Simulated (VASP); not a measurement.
# Fe in VASP: further runs

The runs below take Fe through single point, with PBE.

Everything below comes from runs of VASP 6.6.1. Logs are shortened: lines on timing, memory, paths and dates and some standing lists are left out, and cuts for length are marked.

## 1. The cell of the first run

The cell holds a slab with vacuum, 1 atom: a = 2.978 Å, b = 2.978 Å, c = 14.000 Å, α = 90.00°, β = 90.00°, γ = 120.00°.

## 2. Single point, PBE

File INCAR:

```
SYSTEM = Fe
PREC = Accurate
ENCUT = 520
EDIFF = 1E-6
ISMEAR = -1
SIGMA = 0.05
LREAL = .FALSE.
LASPH = .TRUE.
NELM = 60
ALGO = Normal
ISIF = 2
LWAVE = .FALSE.
LCHARG = .TRUE.
GGA = PE
LELF = .TRUE.
LVHAR = .TRUE.
NBANDS = 10
```

File KPOINTS:

```
Automatic mesh
0
G
  9 9 1
  0 0 0
```

File POSCAR:

```
Fe
1.0
    2.9782946000      0.0000000000      0.0000000000
   -1.4891473000      2.5792789600      0.0000000000
    0.0000000000      0.0000000000     14.0000000000
Fe
1
Direct
    0.0000000000      0.0000000000      0.5000000000
```

Potentials or basis: VASP PAW PBE potentials, release 64 (Fe).

Launch:

```
cat potpaw_PBE.64/Fe/POTCAR > POTCAR
mpirun -np 1 vasp_std > vasp.out
```

OUTCAR:

```text
SYSTEM = Fe
   PREC = Accurate
   ENCUT = 520
   EDIFF = 1E-6
   ISMEAR = -1
   LREAL = .FALSE.
   LASPH = .TRUE.
   NELM = 60
   ISIF = 2
   GGA = PE

 ion  position               nearest neighbor table
   1  0.000  0.000  0.500-

  LATTYP: Found a hexagonal cell.
 ALAT       =     2.9782946000
 C/A-ratio  =     4.7006766893

  Lattice vectors:

 A1 = (   2.9782946000,   0.0000000000,   0.0000000000)
 A2 = (  -1.4891473000,   2.5792789600,   0.0000000000)
 A3 = (   0.0000000000,   0.0000000000,  14.0000000000)

Analysis of symmetry for initial positions (statically):
=====================================================================
 Subroutine PRICEL returns:
 Original cell was already a primitive cell.

 Routine SETGRP: Setting up the symmetry group for a
 hexagonal supercell.

 Subroutine GETGRP returns: Found 24 space group operations
 (whereof 24 operations were pure point group operations)
 out of a pool of 24 trial point group operations.

The static configuration has the point symmetry D_6h.

Analysis of symmetry for dynamics (positions and initial velocities):
=====================================================================
 Subroutine PRICEL returns:
 Original cell was already a primitive cell.

 Routine SETGRP: Setting up the symmetry group for a
 hexagonal supercell.

 Subroutine GETGRP returns: Found 24 space group operations
 (whereof 24 operations were pure point group operations)
 out of a pool of 24 trial point group operations.

The dynamic configuration has the point symmetry D_6h.

 Subroutine INISYM returns: Found 24 space group operations
 (whereof 24 operations are pure point group operations),
 and found     1 'primitive' translations

----------------------------------------------------------------------------------------

                                     Primitive cell

  volume of cell :     107.5459

  direct lattice vectors                    reciprocal lattice vectors
     2.978294600  0.000000000  0.000000000     0.335762621  0.193852626  0.000000000
    -1.489147300  2.579278960  0.000000000     0.000000000  0.387705252  0.000000000
     0.000000000  0.000000000 14.000000000     0.000000000  0.000000000  0.071428571

  length of vectors
     2.978294600  2.978294753 14.000000000     0.387705272  0.387705252  0.071428571
[... 66 lines left out ...]
   EDIFF  = 0.1E-05   stopping-criterion for ELM
   LREAL  =      F    real-space projection
   EDIFFG = 0.1E-04   stopping-criterion for IOM
   NSW    =      0    number of steps for IOM
   IBRION =     -1    ionic relax: 0-MD 1-quasi-New 2-CG
   NFREE  =      0    steps in history (QN), initial steepest desc. (CG)
   ISIF   =      2    stress and relaxation
   ISYM   =      2    0-nonsym 1-usesym 2-fastsym
   POTIM  = 0.5000    time-step for ionic-motion
   TEBEG  =    0.0;   TEEND  =   0.0 temperature during run
   PSTRESS=    0.0 pullay stress
   NELECT =       8.0000    total number of electrons
   NUPDOWN=      -1.0000    fix difference up-down
   EMIN   =  10.00;   EMAX   =-10.00  energy-range for DOS
   EFERMI =   0.00;   METHOD = LEGACY
   ISMEAR =    -1;   SIGMA  =   0.05  broadening in eV -4-tet -1-fermi 0-gaus
   EFERMI_NEDOS =   21; number of points for ismear=-14 and -15
   IALGO  =     38    algorithm
   IMIX   =      4    mixing-type and parameters
     AMIX     =   0.40;   BMIX     =  1.00
     AMIX_MAG =   1.60;   BMIX_MAG =  1.00
  volume/ion in A,a.u.               =     107.55       725.76
  Fermi-wavevector in a.u.,A,eV,Ry     =   0.688505  1.301085  6.449686  0.474039
  Thomas-Fermi vector in A             =   1.769324
   LORBIT       =      0    0 simple, 1 ext, 2 COOP (PROOUT), +10 PAW based schemes
   GGA     = PE    functional components
   LHFCALC =     F    Hartree Fock is set to
   AEXX    =    0.0000 exact exchange contribution
   IVDW    =     0    specifies the selected vdW correction
   LEPSILON=     F    determine dielectric tensor
   LRPA    =     F    only Hartree local field effects (RPA)
 non-spin polarized calculation
  energy-cutoff  :      520.00
  volume of cell :      107.55
 maximum number of plane-waves:      2945
 NGX is ok and might be reduce to    24
   NGX = 11   NGY = 11   NGZ = 53

 number of electron       7.9999995 magnetization

 Free energy of the ion-electron system (eV)
  ---------------------------------------------------
  ext. energy  EPLUGINS =         0.00000000
  ---------------------------------------------------
  free energy    TOTEN  =        -4.17235544 eV

  energy without entropy =       -4.07449615  energy(sigma->0) =       -4.12342579

 E-fermi :  -3.7647     XC(G=0):  -2.9695

 val. band max:       -3.7721295180   @ k =   0.4444   0.1111   0.0000
 cond. band min:      -3.7639549239   @ k =   0.2222   0.0000   0.0000
 fundamental gap:      0.0081745940
 Fermi energy:        -3.7647256045

 k-point     1 :       0.0000    0.0000    0.0000
  band No.  band energies     occupation
      1      -7.3164      2.00000
      2      -4.2637      1.99991
      3      -4.1449      1.99900
      4      -4.1449      1.99900
      5      -3.5153      0.01355
      6      -3.5153      0.01355
      7      -2.2058      0.00000
      8       0.8380      0.00000
      9       1.9569      0.00000
     10       2.4083      0.00000
[... 131 lines left out ...]
 k-point    12 :       0.3333    0.3333    0.0000
  band No.  band energies     occupation
      1      -4.3777      1.99999
      2      -4.3777      1.99999
      3      -4.1947      1.99963
      4      -4.1947      1.99963
      5      -3.7409      0.76617
      6       1.5029      0.00000
      7       1.5029      0.00000
      8       1.9012      0.00000
      9       4.7797      0.00000
     10       6.5909      0.00000

------------------------ aborting loop because EDIFF is reached ----------------------------------------

  FORCE on cell =-STRESS in cart. coord.  units (eV):
  Direction    XX          YY          ZZ          XY          YZ          ZX
  --------------------------------------------------------------------------------------
  -------------------------------------------------------------------------------------
  Total       -5.0831053     -5.0831060     -0.0028309      0.0000000      0.0000000      0.0000000
  in kB      -75.7261164    -75.7261268     -0.0421730      0.0000000      0.0000000      0.0000000
  external PRESSURE =     -50.4981387 kB  Pullay stress =       0.0000000 kB

 VOLUME and BASIS-vectors are now :
 -----------------------------------------------------------------------------
  energy-cutoff  :      520.00
  volume of cell :      107.55
      direct lattice vectors                 reciprocal lattice vectors
     2.978294600  0.000000000  0.000000000     0.335762621  0.193852626  0.000000000
    -1.489147300  2.579278960  0.000000000     0.000000000  0.387705252  0.000000000
     0.000000000  0.000000000 14.000000000     0.000000000  0.000000000  0.071428571

 POSITION                                       TOTAL-FORCE (eV/Angst)
 -----------------------------------------------------------------------------------
      0.00000      0.00000      7.00000        -0.000000      0.000000      0.000000
 -----------------------------------------------------------------------------------
    total drift:                                0.000000      0.000000      0.000000

  FREE ENERGIE OF THE ION-ELECTRON SYSTEM (eV)
  ---------------------------------------------------
  free  energy   TOTEN  =        -4.1723554369 eV

  energy  without entropy=       -4.0744961459  energy(sigma->0) =       -4.12342579
```

Wall time 34 s (1 thread of AMD EPYC 7R43 (Zen 3), shared host); peak memory 0.19 GiB.

What came out:

```yaml
Free_energy: -4.1724 eV
Band_gap_on_the_k_mesh: zero (bands 4 and 5 overlap by 0.14 eV)
```

Caveat: there is no dipole correction, which matters where the two faces differ; the run has no spin polarisation. Spin polarisation is off, so any magnetic state and its effect on volume and gap are missing.

## 3. Single point, PBE, collinear spin, ferromagnetic start

This run uses another cell than the first one.

File INCAR:

```
SYSTEM = Fe
PREC     = Accurate       ! precision mode
ENCUT    = 520            ! plane-wave cutoff, eV
EDIFF    = 1E-7           ! SCF threshold, eV
ISMEAR   = -1             ! smearing method
SIGMA    = 0.05           ! smearing width, eV
LREAL    = .False.        ! projectors in reciprocal space
LASPH    = .True.         ! aspherical terms in the spheres
NELM     = 150            ! most SCF steps
ALGO     = Normal         ! electronic algorithm
ISIF     = 2              ! what is computed and relaxed
LWAVE    = .False.        ! write WAVECAR
LCHARG   = .False.        ! write CHGCAR
ISPIN    = 2              ! spin polarisation
MAGMOM   = 0.84           ! initial moments
LORBIT   = 11             ! projections on sites
LMAXMIX  = 4              ! l up to which the mixer works
GGA      = PE             ! functional
NBANDS   = 14             ! bands
```

File KPOINTS:

```
Automatic mesh
0
Gamma
  9 9 1
  0 0 0
```

File POSCAR:

```
Fe
1.0
    2.8043422300      0.0000000000      0.0000000000
   -1.4021711200      2.4286317800      0.0000000000
    0.0000000000      0.0000000000     14.0000000000
Fe
1
Direct
    0.0000000000      0.0000000000      0.5000000000
```

Potentials or basis: VASP PAW PBE potentials, release 64 (Fe).

Launch:

```
cat potpaw_PBE.64/Fe/POTCAR > POTCAR
mpirun -np 1 vasp_std > vasp.out
```

It took 1.8 min on 1 thread of AMD EPYC 7R43 (Zen 3), shared host; peak memory 0.24 GiB.

Results (log left out):

- Free energy: -6.1528 eV
- Net moment: 2.92 μB per cell
- Site moments: Fe +2.94 μB
- Valence electrons inside the program's atomic spheres: Fe 6.66

Levels at points of the mesh, in eV from the Fermi level:
Spin up:
| k point | band 1 | band 2 | band 3 | band 4 | band 5 | band 6 | band 7 | band 8 | band 9 | band 10 |
| --- | --- | --- | --- | --- | --- | --- | --- | --- | --- | --- |
| (0.00, 0.00, 0.00) | -5.08 | -3.00 | -2.30 | -2.30 | -1.85 | -1.85 | 0.31 | 3.69 | 4.78 | 5.28 |
Spin down:
```csv
k point,band 1,band 2,band 3,band 4,band 5,band 6
"(0.00, 0.00, 0.00)",-4.68,0.00,0.32,0.32,0.49,1.02
```

Caveat: there is no dipole correction, which matters where the two faces differ.

(Continued in part 2 of 2.)

The gap in the log of VASP goes by the Fermi energy; the results here count the filled bands.